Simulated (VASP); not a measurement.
Data:

```yaml
crystal:
  lattice:
    - [0.00000, 2.99686, 2.99686]
    - [2.99686, 0.00000, 2.99686]
    - [2.99686, 2.99686, 0.00000]
  atoms:
    - { symbol: Rb, position: [0.50000, 0.50000, 0.50000] }
    - { symbol: H, position: [0.00000, 0.00000, 0.00000] }
```

Level of theory: r2SCAN meta-GGA, VASP's PBE PAW potentials (set 64) (plane waves; VASP). Run with 400 eV cut-off, 9×9×9 Γ-centred mesh, tetrahedra with Blöchl corrections, potentials Rb_sv H.

Give the energies of bands 5 to 8 at the high-symmetry points, in eV from the valence-band maximum.

```tsv
band	Γ	X	U	L	W
5	-1.83	-0.76	-0.45	0.00	-0.42
6	7.36	4.96	4.84	3.32	5.35
7	7.46	5.87	5.60	6.84	5.35
8	7.46	9.67	8.19	6.84	6.87
```

The gap is direct, 3.32 eV, from the valence maximum at L to the conduction minimum at L.

The structure comes from a computed database's RbH entry (Fm-3m); how it stands against other phases isn't given here. It was relaxed first.
